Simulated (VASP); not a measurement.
Method: revPBE GGA, VASP's PBE PAW potentials (set 64) (plane waves; VASP 6.6.1).

VASP ran on this input.

**KPOINTS**
```
K-points
0
Gamma
9 9 6
0 0 0
```

### POSCAR
```
MnAs
1.0
  1.8284129539  -3.1669036366   0.0000000000
  1.8284129539   3.1669036366   0.0000000000
  0.0000000000   0.0000000000   5.4402678512
Mn As
2 2
Cartesian
  1.8284129539  -3.1669036366   2.7201339256
  1.8284129539  -3.1669036366   5.4402678512
  1.8284129539   1.0556366568   1.3600669628
  1.8284129539  -1.0556366568   4.0802008884
```

INCAR:
```
ALGO=Normal
EDIFF=1E-7
EDIFFG=-0.01
ENCUT=520
GGA=RE
IBRION=2
ISIF=4
ISMEAR=1
ISPIN=2
LASPH=.TRUE.
LCHARG=.FALSE.
LMAXMIX=4
LORBIT=10
LREAL=.FALSE.
LWAVE=.FALSE.
MAGMOM=3.2 3.2 -0.1 -0.1
NELM=100
NSW=30
PREC=Accurate
SIGMA=0.1
SYSTEM=MnAs
```

POTCAR, in this order: Mn_pv As (PBE.64 set). Program: vasp_std.

What VASP printed:

**OSZICAR**
```
       N       E                     dE             d eps       ncg     rms          rms(c)
DAV:   1     0.347898078254E+03    0.34790E+03   -0.19871E+04  5008   0.157E+03
DAV:   2    -0.894118285700E+01   -0.35684E+03   -0.34486E+03  4858   0.438E+02
DAV:   3    -0.289299719867E+02   -0.19989E+02   -0.19375E+02  5829   0.109E+02
DAV:   4    -0.293821764419E+02   -0.45220E+00   -0.44985E+00  5194   0.154E+01
DAV:   5    -0.293880060573E+02   -0.58296E-02   -0.58281E-02  5555   0.206E+00    0.178E+01
DAV:   6    -0.301892369515E+02   -0.80123E+00   -0.38517E+01  5054   0.637E+01    0.200E+01
DAV:   7    -0.268302810826E+02    0.33590E+01   -0.14870E+01  4921   0.438E+01    0.532E+00
DAV:   8    -0.269102507916E+02   -0.79970E-01   -0.97337E-01  4948   0.548E+00    0.300E+00
DAV:   9    -0.269018774532E+02    0.83733E-02   -0.16465E-01  5076   0.359E+00    0.112E+00
DAV:  10    -0.269040467837E+02   -0.21693E-02   -0.18549E-02  5085   0.102E+00    0.552E-01
DAV:  11    -0.269046798172E+02   -0.63303E-03   -0.49160E-03  5406   0.603E-01    0.149E-01
DAV:  12    -0.269047327513E+02   -0.52934E-04   -0.45102E-04  5736   0.176E-01    0.455E-02
DAV:  13    -0.269047263024E+02    0.64490E-05   -0.59551E-05  5058   0.474E-02    0.258E-02
DAV:  14    -0.269047318675E+02   -0.55652E-05   -0.20385E-05  5314   0.383E-02    0.665E-03
DAV:  15    -0.269047311698E+02    0.69770E-06   -0.16068E-06  4948   0.891E-03    0.354E-03
DAV:  16    -0.269047300776E+02    0.10922E-05   -0.39909E-07  4826   0.411E-03    0.140E-03
DAV:  17    -0.269047300544E+02    0.23218E-07   -0.50425E-08  2536   0.135E-03
   1 F= -.26904730E+02 E0= -.26905244E+02  d E =-.269047E+02  mag=     5.6620
       N       E                     dE             d eps       ncg     rms          rms(c)
DAV:   1    -0.269145474348E+02   -0.98174E-02   -0.26144E-01  4877   0.397E+00    0.696E-01
DAV:   2    -0.269086885609E+02    0.58589E-02   -0.11733E-02  5386   0.113E+00    0.395E-01
DAV:   3    -0.269075440572E+02    0.11445E-02   -0.59146E-03  5123   0.871E-01    0.311E-01
DAV:   4    -0.269067669385E+02    0.77712E-03   -0.19839E-03  5297   0.455E-01    0.853E-02
DAV:   5    -0.269067815668E+02   -0.14628E-04   -0.12190E-04  4899   0.820E-02    0.365E-02
DAV:   6    -0.269067690085E+02    0.12558E-04   -0.11603E-05  5470   0.314E-02    0.147E-02
DAV:   7    -0.269067641898E+02    0.48186E-05   -0.31379E-06  5139   0.170E-02    0.675E-03
DAV:   8    -0.269067635966E+02    0.59320E-06   -0.40244E-07  4091   0.680E-03    0.171E-03
DAV:   9    -0.269067636772E+02   -0.80588E-07   -0.32798E-08  2425   0.185E-03
   2 F= -.26906764E+02 E0= -.26907391E+02  d E =-.203362E-02  mag=     5.6580
       N       E                     dE             d eps       ncg     rms          rms(c)
DAV:   1    -0.269228553260E+02   -0.16092E-01   -0.50222E-01  4879   0.551E+00    0.960E-01
DAV:   2    -0.269115036564E+02    0.11352E-01   -0.21176E-02  5358   0.152E+00    0.532E-01
DAV:   3    -0.269092177352E+02    0.22859E-02   -0.10411E-02  5099   0.114E+00    0.415E-01
DAV:   4    -0.269078969544E+02    0.13208E-02   -0.35440E-03  5273   0.621E-01    0.112E-01
DAV:   5    -0.269079194899E+02   -0.22535E-04   -0.21450E-04  4910   0.111E-01    0.473E-02
DAV:   6    -0.269079014447E+02    0.18045E-04   -0.20070E-05  5467   0.409E-02    0.197E-02
DAV:   7    -0.269078952642E+02    0.61804E-05   -0.59438E-06  5119   0.235E-02    0.908E-03
DAV:   8    -0.269078946293E+02    0.63489E-06   -0.76270E-07  5008   0.936E-03    0.224E-03
DAV:   9    -0.269078947743E+02   -0.14496E-06   -0.59648E-08  2469   0.237E-03    0.101E-03
DAV:  10    -0.269078948696E+02   -0.95278E-07   -0.13220E-08  2419   0.101E-03
   3 F= -.26907895E+02 E0= -.26908636E+02  d E =-.316482E-02  mag=     5.6459
```

OUTCAR:
```
------------------------ aborting loop because EDIFF is reached ----------------------------------------
  FORCE on cell =-STRESS in cart. coord.  units (eV):
  Direction    XX          YY          ZZ          XY          YZ          ZX
  --------------------------------------------------------------------------------------
  Total        1.3943295      1.3943290      1.3925924     -0.0000000     -0.0000000     -0.0000000
  in kB       35.4581913     35.4581793     35.4140170     -0.0000000     -0.0000000     -0.0000000
  external PRESSURE =      35.4434625 kB  Pullay stress =       0.0000000 kB
  volume of cell :       63.00
      direct lattice vectors                 reciprocal lattice vectors
     1.818640814 -3.149977760  0.000000000     0.274930594 -0.158731279  0.000000000
     1.818640814  3.149977760 -0.000000000     0.274930594  0.158731279  0.000000000
     0.000000000  0.000000000  5.498889593     0.000000000  0.000000000  0.181854897
 POSITION                                       TOTAL-FORCE (eV/Angst)
 -----------------------------------------------------------------------------------
      0.00000     -0.00000      2.74944         0.000000      0.000000      0.000000
      0.00000     -0.00000      0.00000         0.000000      0.000000      0.000000
      1.81864      1.04999      1.37472        -0.000000     -0.000000     -0.000000
      1.81864     -1.04999      4.12417         0.000000      0.000000      0.000000
 -----------------------------------------------------------------------------------
    total drift:                                0.000000      0.000000      0.000000
  FREE ENERGIE OF THE ION-ELECTRON SYSTEM (eV)
  ---------------------------------------------------
  free  energy   TOTEN  =       -26.9078948696 eV

  energy  without entropy=      -26.9101187220  energy(sigma->0) =      -26.90863615

 total charge

# of ion       s       p       d       tot
------------------------------------------
    1        0.292   6.272   5.116  11.680
    2        0.292   6.272   5.116  11.680
    3        1.212   1.544   0.064   2.820
    4        1.212   1.544   0.064   2.820
--------------------------------------------------
tot          3.009  15.631  10.359  28.999

 magnetization (x)

# of ion       s       p       d       tot
------------------------------------------
    1        0.031   0.025   2.848   2.904
    2        0.031   0.025   2.848   2.904
    3       -0.001  -0.130   0.007  -0.123
    4       -0.001  -0.130   0.007  -0.123
--------------------------------------------------
tot          0.060  -0.209   5.709   5.560

 reached required accuracy - stopping structural energy minimisation
```
(Selected blocks of OUTCAR.)

CONTCAR:
```
MnAs
   1.00000000000000
     1.8186408143305646   -3.1499777601769776    0.0000000000000000
     1.8186408143305646    3.1499777601769776   -0.0000000000000000
     0.0000000000000000    0.0000000000000000    5.4988895931846571
  Mn              As
     2     2
Direct
     0.0000000000000000    0.0000000000000000    0.5000000000000000
     0.0000000000000000    0.0000000000000000    0.0000000000000000
     0.3333330000000032    0.6666669999999968    0.2500000000000000
     0.6666669999999968    0.3333330000000032    0.7500000000000000
```

The compound is MnAs in the NiAs type structure. This cell is one point of a volume scan, at 0.94 of the reference volume. Symmetry was kept, so distortions that lower it aren't found.
